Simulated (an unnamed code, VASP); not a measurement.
# In2S: VASP beside the unnamed code

Wanted: the spread between two codes on one cell, functional and k mesh. The cell is generated by rule, not measured, and may not be a known phase. The cell is taken from a series of runs on this material, whose earlier steps may have relaxed, scaled, displaced or heated it; both programs get it as it stands.

Calculated with the unnamed code; plane waves, with VASP 6.6.1 beside it; PBEsol.

The structure was built from a prototype and need not be the compound's stable phase.

## (1) Set-up

The structure is orthorhombic, space group Cmcm (No. 63). Conventional cell: a = 6.978 Å, b = 6.978 Å, c = 6.978 Å, α = 90.00°, β = 90.00°, γ = 90.00°. Nearest to S lie 8 In at 2.98 to 3.06 Å. In has 4 S at 2.98 to 3.06 Å nearest. Farther neighbours and most contacts between anions are not listed.

As a file:

```xyz
6
Lattice="0.0000 -3.4891 -3.4891 0.0000 3.4891 -3.4891 6.9781 0.0000 0.0000" Properties=species:S:1:pos:R:3 pbc="T T T"
S     3.4891    0.0000   -3.5691
S     0.0000    0.0000   -6.8981
In    5.2336    1.7343   -1.7445
In    1.7445   -1.7343   -1.7445
In    1.7445    1.7343   -1.7445
In    5.2336   -1.7343   -1.7445
```

## (2) VASP: single point, PBEsol, pair 1

With cell and atoms fixed, the geometry can't cause a difference; cores, projectors, grids and the points listed under the comparison can.

Lines of VASP's logs that name or quote its potential files are left out.

Contents of INCAR:

```
SYSTEM = In2S
PREC = Accurate
ENCUT = 500
EDIFF = 1E-06
NELM = 120
ISMEAR = 1
SIGMA = 0.15
LREAL = .FALSE.
ALGO = Normal
GGA = PS
NBANDS = 39
LORBIT = 11
LWAVE = .FALSE.
LCHARG = .FALSE.
ISIF = 2
LASPH = .TRUE.
GGA_COMPAT = .FALSE.
KPAR = 2
```

Contents of POSCAR:

```
In2S
1.0
    0.0000000000     -3.4890740757     -3.4890740757
    0.0000000000      3.4890740757     -3.4890740757
    6.9781481514      0.0000000000      0.0000000000
S In
2 4
Direct
    0.5114643596      0.5114643596      0.5000000000
    0.9885356404      0.9885356404      0.0000000000
    0.0014721751      0.4985278249      0.7500000000
    0.4985278249      0.0014721751      0.2500000000
    0.0014721751      0.4985278249      0.2500000000
    0.4985278249      0.0014721751      0.7500000000
```

Contents of KPOINTS:

```
Automatic mesh
0
Gamma
6 6 6
0 0 0
```

PAW data sets: S and In_d (PBE family, release 64).

Run with:

```console
$ mpirun -np 2 vasp_std
```

Numbers of over 12 decimals in the logs are rounded to 6 here.

The program printed:

```text
[banner, memory and clock lines left out]
running    2 mpi-ranks, on    1 nodes
 distrk:  each k-point on    1 cores,    2 groups
 distr:  one band on    1 cores,    1 groups

 POSCAR found type information on POSCAR S In
 POSCAR found :  2 types and       6 ions
|                                                                             |
|               ----> ADVICE to this user running VASP <----                  |
|                                                                             |
|     You enforced a specific xc type in the INCAR file but a different       |
|     [... a line on the potential file left out ...]
|     I HOPE YOU KNOW WHAT YOU ARE DOING!                                     |
|                                                                             |

 LDA part: xc-table for (Slater+PW92), standard interpolation
 POSCAR, INCAR and KPOINTS ok, starting setup
 FFT: planning ... GRIDC
 FFT: planning ... GRID_SOFT
 FFT: planning ... GRID
 WAVECAR not read
 entering main loop
       N       E                     dE             d eps       ncg     rms          rms(c)
DAV:   1     0.624930706873E+03    0.62493E+03   -0.29013E+04  4056   0.193E+03
DAV:   2     0.619551502460E+02   -0.56298E+03   -0.54887E+03  4070   0.490E+02
DAV:   3    -0.164063463030E+02   -0.78361E+02   -0.74241E+02  5090   0.191E+02
DAV:   4    -0.214137689429E+02   -0.50074E+01   -0.48848E+01  4829   0.473E+01
DAV:   5    -0.216184883018E+02   -0.20472E+00   -0.20465E+00  5424   0.893E+00    0.108E+01
DAV:   6    -0.207211769701E+02    0.89731E+00   -0.17140E+00  5435   0.137E+01    0.687E+00
DAV:   7    -0.207538297194E+02   -0.32653E-01   -0.59436E-01  4788   0.279E+00    0.229E+00
DAV:   8    -0.207434251324E+02    0.10405E-01   -0.56242E-02  5917   0.144E+00    0.660E-01
DAV:   9    -0.207407147531E+02    0.27104E-02   -0.10702E-02  5796   0.713E-01    0.216E-01
DAV:  10    -0.207409369857E+02   -0.22223E-03   -0.13300E-03  5473   0.357E-01    0.743E-02
DAV:  11    -0.207409921074E+02   -0.55122E-04   -0.43051E-04  5108   0.119E-01    0.404E-02
DAV:  12    -0.207410135926E+02   -0.21485E-04   -0.12159E-04  6073   0.518E-02    0.214E-02
DAV:  13    -0.207410116478E+02    0.19448E-05   -0.18970E-05  5493   0.373E-02    0.763E-03
DAV:  14    -0.207410125431E+02   -0.89533E-06   -0.26965E-06  3728   0.962E-03
   1 F= -.20741013E+02 E0= -.20740933E+02  d E =-.239076E-03
```

Hardware: 2 MPI ranks of AMD EPYC 9R45 (Zen 5), shared host.

From OUTCAR (step 2):

```text
ion  position               nearest neighbor table
   1  0.511  0.511  0.500-   3 2.98   4 2.98   5 2.98   6 2.98   4 3.06   6 3.06   3 3.06   5 3.06

  LATTYP: Found a simple tetragonal cell.
 ALAT       =     4.9342958780
 C/A-ratio  =     1.4142135624

 Subroutine GETGRP returns: Found  8 space group operations
 (whereof  4 operations were pure point group operations)

The static configuration has the point symmetry C_2v.
 The point group associated with its full space group is D_2h.

 Found     52 irreducible k-points:

   k-points           NKPTS =     52   k-points in BZ     NKDIM =     52   number of bands    NBANDS=     39

   dimension x,y,z NGX =    36 NGY =   36 NGZ =   54
   dimension x,y,z NGXF=    72 NGYF=   72 NGZF=  108

   ENCUT  =  500.0 eV  36.75 Ry    6.06 a.u.   9.00  9.00 12.72*2*pi/ulx,y,z

   NELECT =      64.0000    total number of electrons

 k-points in reciprocal lattice and weights: Automatic mesh
   0.00000000  0.00000000  0.00000000       0.005
   0.16666667  0.00000000  0.00000000       0.019
   0.33333333  0.00000000  0.00000000       0.019
   0.50000000  0.00000000  0.00000000       0.009
   0.16666667  0.16666667  0.00000000       0.009
  -0.16666667  0.16666667  0.00000000       0.009
   0.33333333  0.16666667  0.00000000       0.019
  -0.16666667  0.33333333  0.00000000       0.019
   0.50000000  0.16666667  0.00000000       0.019
[...]
0.50000000  0.33333333  0.50000000       0.019
   0.50000000  0.50000000  0.50000000       0.005

 average (electrostatic) potential at core
       1 -86.5782       2 -86.5782       3 -95.6689       4 -95.6689       5 -95.6689
       6 -95.6689

 E-fermi :   5.3837

 k-point     1 :       0.0000    0.0000    0.0000
  band No.  band energies     occupation
    ...
     28       2.4744      2.00000
     29       2.4831      2.00000
     30       2.5688      2.00000
     31       4.1728      2.00000
     32       4.5086      2.00000
     33       5.6784     -0.01791
     34       5.8716     -0.00004
     35       5.8826     -0.00003
     36       6.2154     -0.00000
     37       8.4419      0.00000
    ...

 k-point     2 :       0.1667    0.0000    0.0000
  band No.  band energies     occupation
    ...
     28       2.3802      2.00000
     29       2.6103      2.00000
     30       2.9082      2.00000
     31       3.8524      2.00000
     32       4.7258      2.00000
     33       5.6501     -0.03075
     34       6.1297     -0.00000
     35       6.1567     -0.00000
     36       7.1031     -0.00000
     37       7.8445     -0.00000
    ...

 k-point     3 :       0.3333    0.0000    0.0000
  band No.  band energies     occupation
    ...
     28       2.2619      2.00000
     29       3.0060      2.00000
     30       3.3432      2.00000
     31       3.8267      2.00000
     32       5.0628      2.00995
     33       6.1813     -0.00000
     34       6.4013     -0.00000
     35       6.7191     -0.00000
     36       7.1507     -0.00000
     37       8.0362     -0.00000
    ...

  Total       -0.1316260      0.0517437      0.1000864      0.0000000      0.0000000      0.0000000
  in kB       -1.2412574      0.4879528      0.9438325      0.0000000      0.0000000      0.0000000
  external PRESSURE =       0.0635093 kB  Pullay stress =       0.0000000 kB

  energy-cutoff  :      500.00
  volume of cell :      169.90
      direct lattice vectors                 reciprocal lattice vectors
     0.000000000 -3.489074076 -3.489074076     0.000000000 -0.143304495 -0.143304495
     0.000000000  3.489074076 -3.489074076     0.000000000  0.143304495 -0.143304495
     6.978148151  0.000000000  0.000000000     0.143304495  0.000000000  0.000000000

 POSITION                                       TOTAL-FORCE (eV/Angst)
 -----------------------------------------------------------------------------------
      3.48907      0.00000     -3.56907         0.000000      0.000000     -0.151105
      0.00000      0.00000     -6.89815         0.000000      0.000000      0.151105
      5.23361      1.73426     -1.74454         0.000000     -0.075262      0.000000
      1.74454     -1.73426     -1.74454         0.000000      0.075262      0.000000
      1.74454      1.73426     -1.74454         0.000000     -0.075262      0.000000
      5.23361     -1.73426     -1.74454         0.000000      0.075262      0.000000
 -----------------------------------------------------------------------------------
    total drift:                                0.000000     -0.000000     -0.000000

  FREE ENERGIE OF THE ION-ELECTRON SYSTEM (eV)
  ---------------------------------------------------
  free  energy   TOTEN  =       -20.7410125431 eV

  energy  without entropy=      -20.7407734673  energy(sigma->0) =      -20.74093285

 total charge
# of ion       s       p       d       tot
------------------------------------------
    1        1.393   2.205   0.000   3.598
    2        1.393   2.205   0.000   3.598
    3        1.102   0.326   9.851  11.279
    4        1.102   0.326   9.851  11.279
    5        1.102   0.326   9.851  11.279
    6        1.102   0.326   9.851  11.279
--------------------------------------------------
tot          7.195   5.713  39.402  52.311

[... 3 further parts left out ...]
```

The run ends at a pressure of 0.01 GPa, with forces up to 0.15 eV/Å.

## (3) the unnamed code: single point, PBEsol, pair 1

The unnamed code runs on its default PAW (the set named soft_2) files.

The same cell, functional, mesh and smearing now go to the unnamed code, which takes its cutoff from its data sets.

Contents of input.yaml:

```yaml
crystal:
  lattice:
    - [0.0, -3.4890740757, -3.4890740757]
    - [0.0, 3.4890740757, -3.4890740757]
    - [6.9781481514, 0.0, 0.0]
  atoms:
    - { symbol: S, position: [0.5114643596, 0.5114643596, 0.5] }
    - { symbol: S, position: [-0.0114643596, -0.0114643596, 0.0] }
    - { symbol: In, position: [0.0014721751, 0.4985278249, 0.75] }
    - { symbol: In, position: [0.4985278249, 0.0014721751, 0.25] }
    - { symbol: In, position: [1.0014721751, 0.4985278249, 0.25] }
    - { symbol: In, position: [0.4985278249, 0.0014721751, 0.75] }
kpoints:
  mp_grid: { grid: [6, 6, 6] }
hamiltonian:
  xc: pbesol
scf:
  occupations: { method: methfessel_paxton, width: 0.15 }
output:
  forces: true
  stress: true
  eigenvalues: true
```

Run with:

```console
$ dft run input.yaml --threads 4 --pin off --max-ram 7168MiB --backend cpu --events-out ev --progress --plain --runs-dir out
```

The program printed:

```text
Engine: dft, x86_64-unknown-linux-gnu
Pseudopotentials: kind: paw
Pseudopotential: S, paw, valence charge 6, recommended cutoff 420 eV (normal), S.paw
Pseudopotential: In, paw, valence charge 13, recommended cutoff 420 eV (normal), In.paw
Functional definition: PBEsol
  exchange = pbesol_x
  correlation = pbesol_c
Crystal: 6 atoms, lattice volume = 169.899 Å³
Basis set: ecut = 420 eV, 3299 PW (Γ), exchange–correlation on 72×72×96 points (8 copies of the dense FFT grid, shifted against one another)
Bands: 39, of which v1, the nominal top of the filled ones, is band 32 counted from 1 (31 counted from 0)
Symmetry: 8 space group operations
Space group: Cmcm (ITA 63), of the structure as read, at distance tolerance 5.5e-5 Å
k-points: 52 of 216
Non-local potential: S, projectors of the file, l = 0: 2, l = 1: 2, l = 2: 2
Non-local potential: In, projectors of the file, l = 0: 2, l = 1: 2, l = 2: 2, l = 3: 2
PAW form: soft (Blöchl's): semilocal exchange-correlation on the pseudo side does not see the compensation charge
PAW frozen core: S, regenerated for the run's functional, and the local potential with it (the file was generated under x = pbe(κ = 0.804, μ = 0.219515), c = pbe(β = 0.066725))
PAW frozen core: In, regenerated for the run's functional, and the local potential with it (the file was generated under x = pbe(κ = 0.804, μ = 0.219515), c = pbe(β = 0.066725))
PAW one-centre angular grid: S, 110 points (default); XC on 64 Gauss nodes
PAW one-centre angular grid: In, 590 points (default); XC on 64 Gauss nodes
Initial density: superposition of atomic densities (neutral atoms: chi_scale 0, normalization atom), corrected by the library's trained network
Initial wavefunctions: pseudopotential atomic-orbital guess
Functional: x = pbesol(κ = 0.804, μ = 0.123457), c = pbesol(β = 0.046)
SCF iter   1: F=—  HF=-23871.493726 eV  |F-HF|=—  |Δ(HF+E_count)|=         —  Δρ=3.97e-3  dr2=4.62e-2  ethr=1.77e-3  ⟨swp⟩=6.3  Hψ=7994  notcnv=0
preconditioner: auto → LDOS  [metal: Δε(μ)=0.003 eV  Ē_g=12.985 eV  σ=0.150 eV  W_gap=0.02  n_scr=36 (ndim 8)  ℏωp=22.8 eV  f_vac=0.035  D(μ)=1.25/eV (n_scr^D=2)  β→1.0]
SCF iter   2: F=—  HF=-23871.484401 eV  |F-HF|=—  |Δ(HF+E_count)|=   9.32e-3  S|Δr|=    0.00e0  Δρ=2.47e-3  dr2=1.73e-2  ethr=7.21e-5  ⟨swp⟩=2.1  Hψ=4096  notcnv=0
SCF iter   3: F=—  HF=-23871.479185 eV  |F-HF|=—  |Δ(HF+E_count)|=   5.22e-3  S|Δr|=    0.00e0  Δρ=4.11e-4  dr2=2.21e-4  ethr=2.70e-5  ⟨swp⟩=2.0  Hψ=3613  notcnv=0
SCF iter   4: F=—  HF=-23871.479177 eV  |F-HF|=—  |Δ(HF+E_count)|=   8.57e-6  S|Δr|=    0.00e0  Δρ=1.62e-4  dr2=6.59e-5  ethr=3.46e-7  ⟨swp⟩=2.0  Hψ=3633  notcnv=0
SCF iter   5: F=—  HF=-23871.479179 eV  |F-HF|=—  |Δ(HF+E_count)|=   2.10e-6  S|Δr|=    0.00e0  Δρ=3.68e-5  dr2=2.96e-6  ethr=1.03e-7  ⟨swp⟩=2.0  Hψ=3618  notcnv=0
SCF iter   6: F=—  HF=-23871.479178 eV  |F-HF|=—  |Δ(HF+E_count)|=   8.22e-7  S|Δr|=    0.00e0  Δρ=1.15e-5  dr2=3.22e-7  ethr=4.63e-9  ⟨swp⟩=2.0  Hψ=3618  notcnv=0
SCF iter   7: F=-23871.479178 eV  HF=-23871.479178 eV  |F-HF|=8.97e-9  |Δ(HF+E_count)|=   1.00e-8  S|Δr|=    0.00e0  Δρ=3.06e-6  dr2=1.39e-8  ethr=1.56e-10  ⟨swp⟩=9.0  Hψ=8766  notcnv=0
SCF 1 converged in 7 iterations: F = -23871.479178 eV  dr2 = 1.39e-8
  greatest PAW one-centre occupation: 0.983 electrons in one spin orbital (limit 2), on the In atom at site 5 (counted from 0), in its partial waves of l = 2
SCF converged after 7 iterations
Stability not checked: this state was not tested for a lower state beside it, because cold or Methfessel-Paxton smearing, or corrected tetrahedra, fill the levels in a way that the test cannot read (fill_not_monotonic; see scf.lower_state_search)
Free energy (F): -23871.479178 eV
Harris-Foulkes:  -23871.479178 eV  (|F-HF|=8.97e-9)
Internal energy: -23871.478963 eV  (E = F + TS)
E sigma→0 (E₀):  -23871.479124 eV
Entropy (-TS):   -0.000215 eV (-0.036 meV/atom)
Fermi energy:    7.362140 eV
Step filling:    the computed levels leave a gap of 0.0075 eV = 0.1 smearing widths at the electron count; against every level under it full and every level over it empty, smearing changes F+E_penalty+E_count by -0.567 meV and its σ→0 estimate by -0.514 meV
--- Per-component energies (eV) ---
  E_band       = -230.565222
  E_kinetic    = 1170.360195
  E_local      = -5282.304795  (includes V_loc(G=0)·N_el)
  E_nonlocal   = 1527.517546
  E_hartree    = 2059.883372
  E_xc         = -1047.729103
  E_vxc        = -574.531368  (∫ρ·V_xc dr)
  E_paw        = -17485.907645  (= ΣΔE_a)
  E_vpaw       = -1191.382033  (= ΣTr[D̂ρ^β])
  E_aug_tail   = 0.000104  (compensation charges beyond the density's cutoff)
  E_ewald      = -4814.366145
  E_core_change = 1.067509  (= ΣΔE_core)
  E_smearing   = -0.000215  (= −TS)
  E_closure    = -0.000000  (closes the sum)
  Σ components = -23871.479178   (vs F -23871.479178, Δ=0.00e0)
--- Forces (eV/Å), atoms counted from 1 ---
  atom   1  S      0.00000000     0.00000000    -0.15370337
  atom   2  S      0.00000000     0.00000000     0.15370337
  atom   3  In     0.00000000    -0.07337130     0.00000000
  atom   4  In     0.00000000     0.07337130     0.00000000
  atom   5  In    -0.00000000    -0.07337130     0.00000000
  atom   6  In     0.00000000     0.07337130     0.00000000
  max |Σ_I F_I| component: 2.78e-17 eV/Å
--- Stress (GPa, compression-positive) ---
       -0.119977       0.000000       0.000000
        0.000000       0.052010       0.000000
        0.000000       0.000000       0.100102
  P = ⅓ Tr σ = 0.0107 GPa (0.107 kbar)
--- Band table (eV; the first three rows and the last of 52) ---
  k-point 0: bands = [... 28 lower, 4.4623, 4.5477, 6.1515, 6.4900, 7.6548, 7.8486, 7.8596, 8.1944, ... 3 higher]
  k-point 1: bands = [... 28 lower, 4.4550, 4.6364, 5.9646, 6.1416, 7.7886, 8.0092, 8.2246, 8.5748, ... 3 higher]
  k-point 2: bands = [... 28 lower, 4.3665, 5.0760, 5.2451, 5.9875, 8.1768, 8.4024, 8.4700, 9.5333, ... 3 higher]
  k-point 51: bands = [... 28 lower, 6.5307, 6.5307, 6.5638, 6.5638, 7.7160, 7.7160, 8.2009, 8.2009, ... 3 higher]
```

Run time: 3.3 s. Hardware: 4 threads of Intel Xeon 6975P-C (Granite Rapids), shared host.

The run ends at a pressure of 0.01 GPa, with forces up to 0.15 eV/Å.

## (4) Comparison

Known differences besides the potentials themselves: the cutoff is 420 eV in the unnamed code and 500 eV in VASP; the unnamed code makes its cores anew for this functional, VASP keeps those of its PBE data sets. Total energies have different zeros and are not compared.

The two programs side by side:

| quantity | unnamed code | VASP | difference |
| --- | --- | --- | --- |
| pressure (GPa) | 0.01 | 0.01 | 0.00 |

Forces (eV/Å; atoms numbered as in POSCAR):

| atom | unnamed code x, y, z | VASP x, y, z |
| --- | --- | --- |
| S1 | 0.000, 0.000, -0.154 | 0.000, 0.000, -0.151 |
| S2 | 0.000, 0.000, 0.154 | 0.000, 0.000, 0.151 |
| In3 | 0.000, -0.073, 0.000 | 0.000, -0.075, 0.000 |
| In4 | 0.000, 0.073, 0.000 | 0.000, 0.075, 0.000 |
| In5 | 0.000, -0.073, 0.000 | 0.000, -0.075, 0.000 |
| In6 | 0.000, 0.073, 0.000 | 0.000, 0.075, 0.000 |

The forces differ by 1.2 meV/Å r.m.s., which is 2.0 % of the r.m.s. force of 0.062 eV/Å (both taken over all components).

## (5) the unnamed code: single point, PBEsol, pair 2

A single point takes one fixed geometry, so differences don't come from the geometry; what else differs is listed under the comparison.

The cell is taken from a series of runs on this material, whose earlier steps may have relaxed, scaled, displaced or heated it; both programs get it as it stands.

input.yaml, the sections that differ from step 3:

```yaml
crystal:
  lattice:
    - [0.0, -3.4890740757, -3.4890740757]
    - [0.0, 3.4890740757, -3.4890740757]
    - [6.9781481514, 0.0, 0.0]
  atoms:
    - { symbol: S, position: [0.5200626294, 0.5200626294, 0.5] }
    - { symbol: S, position: [-0.0200626294, -0.0200626294, 0.0] }
    - { symbol: In, position: [0.0025763064, 0.4974236936, 0.75] }
    - { symbol: In, position: [0.4974236936, 0.0025763064, 0.25] }
    - { symbol: In, position: [1.0025763064, 0.4974236936, 0.25] }
    - { symbol: In, position: [0.4974236936, 0.0025763064, 0.75] }
# kpoints, hamiltonian, scf, output: as in step 3
```

The program printed:

```text
[...]
Crystal: 6 atoms, lattice volume = 169.899 Å³
Basis set: ecut = 420 eV, 3299 PW (Γ), exchange–correlation on 72×72×96 points (8 copies of the dense FFT grid, shifted against one another)
Bands: 39, of which v1, the nominal top of the filled ones, is band 32 counted from 1 (31 counted from 0)
Symmetry: 8 space group operations
[...]
k-points: 52 of 216
[...]
k-point 0: bands = [... 28 lower, 4.4649, 4.6805, 6.1582, 6.4783, 7.4722, 7.8199, 7.8600, 8.4020, ... 3 higher]
  k-point 1: bands = [... 28 lower, 4.5991, 4.6301, 5.9578, 6.1246, 7.6495, 8.0107, 8.4087, 8.5387, ... 3 higher]
  k-point 2: bands = [... 28 lower, 4.5063, 5.0643, 5.2542, 5.9513, 8.1334, 8.4051, 8.5730, 9.4825, ... 3 higher]
  k-point 51: bands = [... 28 lower, 6.4607, 6.4607, 6.5564, 6.5564, 7.7101, 7.7101, 8.2764, 8.2764, ... 3 higher]
[key lines of the parts left out:]
SCF converged after 8 iterations
Free energy (F): -23871.506899 eV
Fermi energy:    7.338303 eV
P = ⅓ Tr σ = -0.0378 GPa (-0.378 kbar)
```

Run time: 3.8 s. Hardware: 4 threads of Intel Xeon 6975P-C (Granite Rapids), shared host.

The run ends at a pressure of -0.04 GPa, with forces up to 0.25 eV/Å.

[end of part 1 of 2]

[Lines on the potential files, build, host, timing and source positions are cut from VASP's logs without a mark.]

[Logs are printed without paths, hosts, clocks, repeated set-up lines and the standing remarks that a program may print on its own settings, such as how far it seeks lower states.]

[Hosts, paths, dates, database ids (printed as entryN), source tags and the programs' standing remarks are cut or masked in the printed files.]

[VASP runs that did not converge can be left out without a line of their own.]
